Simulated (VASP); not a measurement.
These are LDA (Ceperley-Alder, Perdew-Zunger), VASP's LDA PAW potentials (set 64) (plane waves; VASP 6.6.1) values and carry that method's errors.

VASP ran on this input.

### KPOINTS
```
Automatic
0
Gamma
  9 9 5
```

### POSCAR
```
ZnO
1.0
  1.5485874659  -2.6822325740   0.0000000000
  1.5485874659   2.6822325740   0.0000000000
  0.0000000000   0.0000000000   5.0056298823
Zn O
2 2
Cart
  1.5485874659  -0.8940793128   2.5118304004
  1.5485874659   0.8940793128   0.0090154593
  1.5485874659  -0.8940793128   4.4059500969
  1.5485874659   0.8940793128   1.9031351558
```

**INCAR**
```
! general
SYSTEM =ZnO
PREC   =Accurate
ENCUT  =620
LREAL  =.FALSE.
LASPH  =.TRUE.

! electronic loop
EDIFF  =1E-6   ! SCF stop (eV)
NELM   =100   ! most electronic steps
ALGO   =Normal   ! blocked Davidson
LMAXMIX=4

! smearing
ISMEAR =0   ! Gaussian
SIGMA  =0.05   ! width (eV)

! ions
IBRION =2
NSW    =40
ISIF   =4   ! ions and shape, fixed volume
EDIFFG =-0.005

! output
LWAVE  =.FALSE.
LCHARG =.FALSE.
```

POTCAR, in this order: Zn O (LDA.64 set). Program: vasp_std.

The run wrote:

OSZICAR:
```
       N       E                     dE             d eps       ncg     rms          rms(c)
DAV:   1     0.302392780954E+03    0.30239E+03   -0.21317E+04  1592   0.281E+03
DAV:   2     0.683649148411E+01   -0.29556E+03   -0.28282E+03  1680   0.486E+02
DAV:   3    -0.235333717505E+02   -0.30370E+02   -0.30150E+02  1854   0.164E+02
DAV:   4    -0.241052156860E+02   -0.57184E+00   -0.57130E+00  1770   0.234E+01
DAV:   5    -0.241094719754E+02   -0.42563E-02   -0.42561E-02  1866   0.195E+00    0.189E+01
DAV:   6    -0.208642644309E+02    0.32452E+01   -0.10520E+01  2690   0.700E+01    0.123E+01
DAV:   7    -0.209997994045E+02   -0.13553E+00   -0.25446E+00  1592   0.187E+01    0.686E+00
DAV:   8    -0.209901291575E+02    0.96702E-02   -0.68992E-01  2290   0.816E+00    0.168E+00
DAV:   9    -0.209384981754E+02    0.51631E-01   -0.15729E-01  2554   0.758E+00    0.287E-01
DAV:  10    -0.209413352086E+02   -0.28370E-02   -0.41984E-02  1608   0.160E+00    0.133E-01
DAV:  11    -0.209410949086E+02    0.24030E-03   -0.14205E-03  2414   0.666E-01    0.279E-02
DAV:  12    -0.209411109612E+02   -0.16053E-04   -0.15897E-04  2366   0.309E-01    0.153E-02
DAV:  13    -0.209411100793E+02    0.88187E-06   -0.12925E-05  2000   0.784E-02    0.623E-03
DAV:  14    -0.209411101489E+02   -0.69620E-07   -0.24387E-06  1164   0.153E-02
   1 F= -.20941110E+02 E0= -.20941110E+02  d E =-.209411E+02
```

### OUTCAR
```
------------------------ aborting loop because EDIFF is reached ----------------------------------------
  FORCE on cell =-STRESS in cart. coord.  units (eV):
  Direction    XX          YY          ZZ          XY          YZ          ZX
  --------------------------------------------------------------------------------------
  Total        4.7433242      4.7433257      4.7696093      0.0000000      0.0000000      0.0000000
  in kB      182.7563570    182.7564120    183.7690997      0.0000000      0.0000000      0.0000000
  external PRESSURE =     183.0939562 kB  Pullay stress =       0.0000000 kB
  volume of cell :       41.58
      direct lattice vectors                 reciprocal lattice vectors
     1.548587466 -2.682232574  0.000000000     0.322874885 -0.186411874  0.000000000
     1.548587466  2.682232574  0.000000000     0.322874885  0.186411874  0.000000000
     0.000000000  0.000000000  5.005629882     0.000000000  0.000000000  0.199775058
  FREE ENERGIE OF THE ION-ELECTRON SYSTEM (eV)
  ---------------------------------------------------
  free  energy   TOTEN  =       -20.9411101489 eV

  energy  without entropy=      -20.9411101489  energy(sigma->0) =      -20.94111015

 reached required accuracy - stopping structural energy minimisation
```
(Selected blocks of OUTCAR.)

The compound is ZnO in the wurtzite structure. This cell is one point of a volume scan, at 0.91 of the reference volume.
